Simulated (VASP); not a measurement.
# BBr2 (I4/mmm) in VASP: settings compared, part 2 of 2

VASP 6.6.1. Earlier steps stand in the parts before.

### Step 4. Single point, PBE+TS (volume scaled by 1.15)

run.py reads:

```python
from ase.calculators.vasp import Vasp
from ase.dft.bandgap import bandgap
from ase.io import read

atoms = read('BBr2.cif', primitive_cell=True, subtrans_included=False)
calc = Vasp(
    directory='calc',
    xc='pbe',
    pp='PBE',
    setups='recommended',
    prec='Accurate',
    encut=520,
    ediff=1e-06,
    ismear=-5,
    sigma=0.05,
    lreal=False,
    lasph=True,
    nelm=80,
    algo='Fast',
    isif=2,
    lwave=False,
    lcharg=True,
    ivdw=2,
    lelf=True,
    lvhar=True,
    kpts=[8, 8, 8],
    gamma=True,
    nbands=16,
)
atoms.calc = calc

print('energy (eV):', atoms.get_potential_energy())
print('free energy (eV):', atoms.get_potential_energy(force_consistent=True))
print('forces (eV/A):')
print(atoms.get_forces())
print('stress (eV/A^3, Voigt):', atoms.get_stress())
print('Fermi level (eV):', calc.get_fermi_level())
gap, top, bottom = bandgap(calc)
print('band gap (eV):', gap, 'from (spin, k, band)', top, 'to', bottom)
```

BBr2.cif reads:

```cif
data_BBr2
_cell_length_a 4.90623088
_cell_length_b 4.90623088
_cell_length_c 6.20108542
_cell_angle_alpha 90.00000000
_cell_angle_beta 90.00000000
_cell_angle_gamma 90.00000000
_space_group_name_H-M_alt 'I4/mmm'
_space_group_name_Hall '-I 4 2'
_space_group_IT_number 139
loop_
_space_group_symop_operation_xyz
'x,y,z'
'-x,-y,-z'
'-y,x,z'
'y,-x,-z'
'-x,-y,z'
'x,y,-z'
'y,-x,z'
'-y,x,-z'
'x,-y,-z'
'-x,y,z'
'-y,-x,-z'
'y,x,z'
'-x,y,-z'
'x,-y,z'
'y,x,-z'
'-y,-x,z'
'x+1/2,y+1/2,z+1/2'
'-x+1/2,-y+1/2,-z+1/2'
'-y+1/2,x+1/2,z+1/2'
'y+1/2,-x+1/2,-z+1/2'
'-x+1/2,-y+1/2,z+1/2'
'x+1/2,y+1/2,-z+1/2'
'y+1/2,-x+1/2,z+1/2'
'-y+1/2,x+1/2,-z+1/2'
'x+1/2,-y+1/2,-z+1/2'
'-x+1/2,y+1/2,z+1/2'
'-y+1/2,-x+1/2,-z+1/2'
'y+1/2,x+1/2,z+1/2'
'-x+1/2,y+1/2,-z+1/2'
'x+1/2,-y+1/2,z+1/2'
'y+1/2,x+1/2,-z+1/2'
'-y+1/2,-x+1/2,z+1/2'
loop_
_atom_site_label
_atom_site_type_symbol
_atom_site_symmetry_multiplicity
_atom_site_Wyckoff_symbol
_atom_site_fract_x
_atom_site_fract_y
_atom_site_fract_z
_atom_site_occupancy
B1 B 2 a 0.0000000000 0.0000000000 0.0000000000 1
Br1 Br 4 d 0.0000000000 0.5000000000 0.2500000000 1
```

Potentials or basis: VASP PAW PBE potentials, release 64 (B, Br).

On the command line:

```
$ python run.py
```

The program printed:

```text
energy (eV): -6.29291466
free energy (eV): -6.29291466
forces (eV/A):
[[-0. -0.  0.]
 [-0.  0.  0.]
 [ 0. -0. -0.]]
stress (eV/A^3, Voigt): [ 0.00089658  0.00089658  0.03867611 -0.         -0.         -0.        ]
Fermi level (eV): 0.929407
band gap (eV): 0.0 from (spin, k, band) (None, None, None) to (None, None, None)
```

OUTCAR:

```text
ENCUT = 520.000000
   EDIFF = 1.00e-06
   GGA = PE
   PREC = Accurate
   ISIF = 2
   ISMEAR = -5
   NELM = 80
   IVDW = 2
   LASPH = .TRUE.
   LREAL = .FALSE.
  IVDW =   2

 ion  position               nearest neighbor table
   1  0.000  0.000  0.000-
   2  0.750  0.250  0.500-
   3  0.250  0.750  0.500-

  LATTYP: Found a body centered tetragonal cell.
 ALAT       =     4.9062308800
 C/A-ratio  =     1.2639204252

  Lattice vectors:

 A1 = (  -2.4531154400,   2.4531154400,   3.1005427100)
 A2 = (   2.4531154400,  -2.4531154400,   3.1005427100)
 A3 = (   2.4531154400,   2.4531154400,  -3.1005427100)

Analysis of symmetry for initial positions (statically):
=====================================================================
 Subroutine PRICEL returns:
 Original cell was already a primitive cell.

 Routine SETGRP: Setting up the symmetry group for a
 body centered tetragonal supercell.

 Subroutine GETGRP returns: Found 16 space group operations
 (whereof 16 operations were pure point group operations)
 out of a pool of 16 trial point group operations.

The static configuration has the point symmetry D_4h.

Analysis of symmetry for dynamics (positions and initial velocities):
=====================================================================
 Subroutine PRICEL returns:
 Original cell was already a primitive cell.

 Routine SETGRP: Setting up the symmetry group for a
 body centered tetragonal supercell.

 Subroutine GETGRP returns: Found 16 space group operations
 (whereof 16 operations were pure point group operations)
 out of a pool of 16 trial point group operations.

The dynamic configuration has the point symmetry D_4h.

 Subroutine INISYM returns: Found 16 space group operations
 (whereof 16 operations are pure point group operations),
 and found     1 'primitive' translations

----------------------------------------------------------------------------------------

                                     Primitive cell

  volume of cell :      74.6335

  direct lattice vectors                    reciprocal lattice vectors
    -2.453115440  2.453115440  3.100542710     0.000000000  0.203822450  0.161262091
     2.453115440 -2.453115440  3.100542710     0.203822450  0.000000000  0.161262091
     2.453115440  2.453115440 -3.100542710     0.203822450  0.203822450  0.000000000

  length of vectors
     4.652839544  4.652839544  4.652839544     0.259902007  0.259902007  0.288248474

[... 92 lines left out ...]
   POTIM  = 0.5000    time-step for ionic-motion
   TEBEG  =    0.0;   TEEND  =   0.0 temperature during run
   PSTRESS=    0.0 pullay stress
   NELECT =      17.0000    total number of electrons
   NUPDOWN=      -1.0000    fix difference up-down
   EMIN   =  10.00;   EMAX   =-10.00  energy-range for DOS
   EFERMI =   0.00;   METHOD = LEGACY
   ISMEAR =    -5;   SIGMA  =   0.05  broadening in eV -4-tet -1-fermi 0-gaus
   EFERMI_NEDOS =   21; number of points for ismear=-14 and -15
   IALGO  =     68    algorithm
   IMIX   =      4    mixing-type and parameters
     AMIX     =   0.40;   BMIX     =  1.00
     AMIX_MAG =   1.60;   BMIX_MAG =  1.00
  volume/ion in A,a.u.               =      24.88       167.88
  Fermi-wavevector in a.u.,A,eV,Ry     =   0.999800  1.889349 13.600391  0.999601
  Thomas-Fermi vector in A             =   2.132114
   LORBIT       =      0    0 simple, 1 ext, 2 COOP (PROOUT), +10 PAW based schemes
   GGA     = PE    functional components
   LHFCALC =     F    Hartree Fock is set to
   AEXX    =    0.0000 exact exchange contribution
   IVDW    =     2    specifies the selected vdW correction
   LEPSILON=     F    determine dielectric tensor
   LRPA    =     F    only Hartree local field effects (RPA)
 non-spin polarized calculation
 RMM-DIIS sequential band-by-band and
 Fermi weights with tetrahedron method with Bloechl corrections
  energy-cutoff  :      520.00
  volume of cell :       74.63
 maximum number of plane-waves:      2029
   NGX = 17   NGY = 17   NGZ = 17

 number of electron      16.9999998 magnetization

 Free energy of the ion-electron system (eV)
  ---------------------------------------------------
  ext. energy  EPLUGINS =         0.00000000
  ---------------------------------------------------
  free energy    TOTEN  =        -5.97118881 eV

  energy without entropy =       -5.97118881  energy(sigma->0) =       -5.97118881

 E-fermi :   0.9294     XC(G=0):  -8.6746

 val. band max:        1.0220556005   @ k =   0.5000   0.5000   0.0000
 cond. band min:       0.9729876687   @ k =  -0.1250   0.1250   0.1250
 fundamental gap:     -0.0490679318
 Fermi energy:         0.9294070008

 k-point     1 :       0.0000    0.0000    0.0000
  band No.  band energies     occupation
      1     -14.0909      2.00000
      2     -12.3006      2.00000
      3      -2.5735      2.00000
      4      -2.4757      2.00000
      5      -1.3860      2.00000
      6      -1.3860      2.00000
[... 433 lines left out ...]
      3      -4.6537      2.00000
      4      -2.5104      2.00000
      5      -1.6038      2.00000
      6      -1.5426      2.00000
[... 8 lines left out ...]
     15      11.3976      0.00000
     16      11.6199      0.00000

 [... further k-points ...]

------------------------ aborting loop because EDIFF is reached ----------------------------------------

  Hirshfeld charges:
            ion         q(e)
   ------------------------------
      1     B        0.08917366
      2     Br      -0.04458683
      3     Br      -0.04458683

  Tkatchenko/Scheffler method for vdW energy calculation

  Number of pair interactions contributing to vdW energy:   41952

  Edisp (eV):   -0.32173

  FORCE on cell =-STRESS in cart. coord.  units (eV):
  Direction    XX          YY          ZZ          XY          YZ          ZX
  --------------------------------------------------------------------------------------
  -------------------------------------------------------------------------------------
  Total      -0.06692    -0.06692    -2.88653     0.00000     0.00000     0.00000
  in kB      -1.43649    -1.43649   -61.96597     0.00000     0.00000     0.00000
  external pressure =      -21.61 kB  Pullay stress =        0.00 kB

 VOLUME and BASIS-vectors are now :
 -----------------------------------------------------------------------------
  energy-cutoff  :      520.00
  volume of cell :       74.63
      direct lattice vectors                 reciprocal lattice vectors
    -2.453115440  2.453115440  3.100542710     0.000000000  0.203822450  0.161262091
     2.453115440 -2.453115440  3.100542710     0.203822450  0.000000000  0.161262091
     2.453115440  2.453115440 -3.100542710     0.203822450  0.203822450  0.000000000

 POSITION                                       TOTAL-FORCE (eV/Angst)
 -----------------------------------------------------------------------------------
      0.00000      0.00000      0.00000        -0.000000     -0.000000      0.000000
     -0.00000      2.45312      1.55027        -0.000000      0.000000      0.000000
      2.45312     -0.00000      1.55027         0.000000     -0.000000     -0.000000
 -----------------------------------------------------------------------------------
    total drift:                               -0.000000     -0.000000     -0.000000

  FREE ENERGIE OF THE ION-ELECTRON SYSTEM (eV)
  ---------------------------------------------------
  free  energy   TOTEN  =        -6.2929146595 eV

  energy  without entropy=       -6.2929146595  energy(sigma->0) =       -6.29291466
```

INCAR:

```text
ENCUT = 520.000000
SIGMA = 0.050000
EDIFF = 1.00e-06
ALGO = Fast
GGA = PE
PREC = Accurate
ISIF = 2
ISMEAR = -5
NBANDS = 16
NELM = 80
IVDW = 2
LASPH = .TRUE.
LCHARG = .TRUE.
LELF = .TRUE.
LVHAR = .TRUE.
LWAVE = .FALSE.
LREAL = .FALSE.
```

Wall time 44 s (1 thread of Intel Xeon 6975P-C (Granite Rapids), shared host); peak memory 0.24 GiB.

What came out:

* Free energy: -6.2929 eV
* Pressure: -2.2 GPa
* Band gap on the k mesh: none (metal or under the smearing width)
* Hirshfeld charges: B +0.09; Br -0.04 e
* Dispersion energy per atom: -0.107 eV

Levels at points of the mesh, in eV from the Fermi level:
```
           k point  band 7  band 8  band 9  band 10  band 11  band 12
(0.00, 0.00, 0.00)   -1.55   -1.55   -0.24     2.24     2.30     2.30
(0.50, 0.00, 0.00)   -2.01   -1.93    0.23     3.01     3.52     3.59
(0.50, 0.50, 0.00)   -0.66    0.09    0.55     2.23     3.35     3.95
(0.50, 0.50, 0.50)   -0.25   -0.25    0.84     2.15     3.96     3.96
```

Caveat: atom-pairwise D2, TS and ULG terms overbind metals; an odd number of electrons without spin polarisation forces a metal; a magnetic or distorted state may lie lower; pairwise dispersion overbinds metals, which lowers pressure and volume; tetrahedron occupations give inexact forces and stress in metals.

### Step 5. The runs side by side

| task | level | cell | cutoff (eV) | smearing | gap on the mesh (eV) | pressure (GPa) | relaxed volume (Å³/atom) |
| --- | --- | --- | --- | --- | --- | --- | --- |
| relaxation of cell and atoms | PBE | relaxed | 600 | gaussian 0.05 eV | none | 0.0 | 25.49 |
| relaxation of cell and atoms | RPBE | relaxed | 600 | gaussian 0.05 eV | none | 0.0 | 27.26 |
| single point | PBE+TS | volume scaled by 1.15 | 520 | tetrahedron | none | -2.2 | - |

Alike in all rows: potentials or basis VASP PAW PBE potentials, release 64 (B, Br); no spin polarisation; k mesh 8 × 8 × 8.

Caveats: an odd number of electrons without spin polarisation forces a metal; a magnetic or distorted state may lie lower; the volume moved by over 15 % at a fixed basis, so the end points are rough (some runs); the PAW data sets were made with another functional, which shifts forces and pressure a little (some runs); atom-pairwise D2, TS and ULG terms overbind metals (some runs); pairwise dispersion overbinds metals, which lowers pressure and volume (some runs); tetrahedron occupations give inexact forces and stress in metals (some runs).

Absolute energies hang on the potentials; compare differences alone.
